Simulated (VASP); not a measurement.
All values below come from PBE GGA, VASP's PBE PAW potentials (set 64) (plane waves; VASP).

A VASP calculation is set up with these files.

**POSCAR**
```
Si
3.735030
  0.0000000000   0.7071067702   0.7071067702
  0.7071067702   0.0000000000   0.7071067702
  0.7071067702   0.7071067702   0.0000000000
Si
2
Cartesian
  0.0000000000   0.0000000000   0.0000000000
  0.3535533851   0.3535533851   0.3535533851
```

**INCAR**
```
SYSTEM = Si
PREC = Normal
ENCUT = 350
EDIFF = 1E-8
NELM = 1
ALGO = Exact
LREAL = .FALSE.
LASPH = .TRUE.
ISMEAR = 0
SIGMA = 0.01
GGA = PE
LWAVE = .TRUE.
LCHARG = .FALSE.
NBANDS = 568
LOPTICS = .TRUE.
```

### KPOINTS
```
Automatic mesh
0
Gamma
4 4 4
0 0 0
```

POTCAR, in this order: Si_GW (PBE.64 set). Program: vasp_std. Read from the step before: WAVECAR.

Output of the run:

File OSZICAR:
```
       N       E                     dE             d eps       ncg     rms          rms(c)
DIA:   1    -0.105055985687E+02   -0.10506E+02    0.00000E+00     0   0.000E+00
   1 F= -.10505599E+02 E0= -.10505599E+02  d E =-.586256E-29
 imaginary and real dielectric function
```

File OUTCAR:
```


 plasma frequency squared (from intraband transitions) (eV^2)
  --------------------------------------------------------------------------------------
       0.000       0.000       0.000
       0.000       0.000      -0.000
       0.000      -0.000       0.000

 plasma frequency squared (from interband transitions, int dw w eps(2)(w)) (eV^2)
  --------------------------------------------------------------------------------------
     376.838       0.000      -0.000       0.000      -0.000       0.000
      -0.000      -0.000     376.838       0.000      -0.000      -0.000
      -0.000      -0.000      -0.000       0.000     376.838       0.000
```
(Selected blocks of OUTCAR.)

File OUTCAR:
```
 val. band max:        6.3533549640   @ k =   0.0000   0.0000   0.0000

 cond. band min:       6.8641117764   @ k =   0.5000   0.5000   0.0000



 k-point     1 :       0.0000    0.0000    0.0000
  band No.  band energies     occupation
      1      -6.2152      2.00000
      2       6.3534      2.00000
      3       6.3534      2.00000
      4       6.3534      2.00000
      5       8.9250      0.00000
      6       8.9250      0.00000
      7       8.9250      0.00000
      8      10.7002      0.00000
      9      14.1048      0.00000
     10      14.1048      0.00000
     11      14.6451      0.00000
     12      17.8652      0.00000
     13      17.8652      0.00000
     14      17.8652      0.00000
     15      22.3147      0.00000
     16      30.4434      0.00000
     17      30.4434      0.00000
     18      30.4434      0.00000
     19      31.6173      0.00000
     20      31.6173      0.00000
     21      33.9767      0.00000
     22      33.9767      0.00000
     23      33.9767      0.00000
     24      36.8013      0.00000
     25      36.8013      0.00000
     26      36.8013      0.00000
     27      42.9135      0.00000
     28      42.9135      0.00000
     29      42.9135      0.00000
     30      46.8396      0.00000
     31      46.8396      0.00000
     32      46.9546      0.00000
     33      48.7705      0.00000
     34      48.7705      0.00000
     35      51.1482      0.00000
     36      51.1482      0.00000
     37      51.1482      0.00000
     38      52.5483      0.00000
     39      52.5483      0.00000
     40      52.5483      0.00000
     41      53.4067      0.00000
     42      53.4875      0.00000
     43      53.4875      0.00000
     44      53.4875      0.00000
     45      53.6492      0.00000
     46      53.6492      0.00000
     47      53.6492      0.00000
     48      54.9353      0.00000
     49      54.9353      0.00000
     50      54.9353      0.00000
     51      59.3591      0.00000
     52      60.4668      0.00000
...
```

This step diagonalises the Hamiltonian once, starting from the orbitals of the step before, to get many empty bands. It runs no self-consistency cycle of its own.

The compound is Si in the diamond structure. This cell is one point of a volume scan, at 0.92 of the reference volume. The k-mesh is coarse (spacing up to 0.52 per Å, 2π included), so the numbers may not be converged in it.
